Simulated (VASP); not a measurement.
The cell holds one AuAl2 (fluorite) (110) slab, with vacuum along c, ions free to move until forces fall under 0.03 eV/Å, no reconstruction beyond this cell, dipole correction on.

Input:

```yaml
crystal:
  lattice:
    - [4.28255, 0.00000, 0.00000]
    - [0.00000, 6.05644, 0.00000]
    - [0.00000, 0.00000, 32.27131]
  atoms:
    - { symbol: Al, position: [0.50000, 0.25210, 0.26729] }
    - { symbol: Al, position: [0.00000, 0.25225, 0.33411] }
    - { symbol: Al, position: [0.00000, 0.74775, 0.33411] }
    - { symbol: Al, position: [0.50000, 0.74790, 0.26729] }
    - { symbol: Al, position: [0.50000, 0.24608, 0.40097] }
    - { symbol: Al, position: [0.00000, 0.25070, 0.46701] }
    - { symbol: Al, position: [0.00000, 0.74930, 0.46701] }
    - { symbol: Al, position: [0.50000, 0.75392, 0.40097] }
    - { symbol: Al, position: [0.50000, 0.24930, 0.53299] }
    - { symbol: Al, position: [0.00000, 0.25392, 0.59903] }
    - { symbol: Al, position: [0.00000, 0.74608, 0.59903] }
    - { symbol: Al, position: [0.50000, 0.75070, 0.53299] }
    - { symbol: Al, position: [0.50000, 0.24775, 0.66589] }
    - { symbol: Al, position: [0.00000, 0.24790, 0.73271] }
    - { symbol: Al, position: [0.00000, 0.75210, 0.73271] }
    - { symbol: Al, position: [0.50000, 0.75225, 0.66589] }
    - { symbol: Au, position: [0.00000, 0.00000, 0.26881] }
    - { symbol: Au, position: [0.50000, 0.50000, 0.33493] }
    - { symbol: Au, position: [0.00000, 0.00000, 0.40018] }
    - { symbol: Au, position: [0.50000, 0.50000, 0.46668] }
    - { symbol: Au, position: [0.00000, 0.00000, 0.53332] }
    - { symbol: Au, position: [0.50000, 0.50000, 0.59982] }
    - { symbol: Au, position: [0.00000, 0.00000, 0.66507] }
    - { symbol: Au, position: [0.50000, 0.50000, 0.73119] }
```

These are PBE GGA, VASP's PBE PAW potentials (set 64) (plane waves; VASP 6.6.1) values and carry that method's errors. Settings: 400 eV cut-off, 7×5×1 Γ-centred mesh, first-order Methfessel-Paxton smearing of 0.10 eV, potentials Al Au.

Slab and bulk use different k-meshes, so the surface energy is good to a few per cent at best. Unless said otherwise, spin-orbit coupling is left out, though it shifts the bands of the heavy elements here.

Q: Predict its surface energy, work function, band gap (on the k-mesh).

A: 
```json
{
 "surface_energy": "1.11 J/m^2",
 "work_function": "4.50 eV",
 "band gap (on the k-mesh)": "none (metal, semimetal or under 0.01 eV)"
}
```

The cell is a thin slab with vacuum, built from AuAl2 (fluorite): (110) face.
